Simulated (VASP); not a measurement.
A convergence study with VASP on MoSi2 (space group P1): one setting is varied, all else stays as given below, so the limit is that of these other settings.

```
CELL_PARAMETERS angstrom
     -1.60500     1.60500     3.92500
      1.60500    -1.60500     3.92500
      1.60500     1.60500    -3.92500
ATOMIC_POSITIONS crystal
  Si 0.65498 0.67219 0.00563
  Si 0.34358 0.34846 0.02831
  Mo 0.00144 0.97936 0.96605
```

Computed with PBE GGA, VASP's PBE PAW potentials (set 64) (plane waves; VASP). The tightest run used: 550 eV cut-off, 10×10×10 Monkhorst-Pack mesh, first-order Methfessel-Paxton smearing of 0.10 eV, potentials Si Mo_sv.

| setting | E (eV/atom) | pressure (GPa) | largest force (eV/Å) | irreducible k-points |
|---|---|---|---|---|
| 1×1×1 mesh | -5.2489 | 26.65 | 2.425 | 1 |
| 2×2×2 mesh | -7.3666 | 8.66 | 1.554 | 4 |
| 3×3×3 mesh | -7.6086 | 5.09 | 1.483 | 14 |
| 4×4×4 mesh | -7.6814 | 4.13 | 1.616 | 32 |
| 5×5×5 mesh | -7.7003 | 3.87 | 1.715 | 63 |

These are the cheaper rows. Estimate the results at 10×10×10 mesh, and how far the last row shown lies from them.

```csv
quantity,tightest run,last row shown is off by
E (eV/atom),-7.7042,0.0039
pressure (GPa),3.85,0.02
largest force (eV/Å),1.709,0.006
```

The structure was generated: MoSi2 was put into an ordered model structure, which need not be its known phase. The cell was not relaxed at this level, atoms are displaced from their ideal sites.
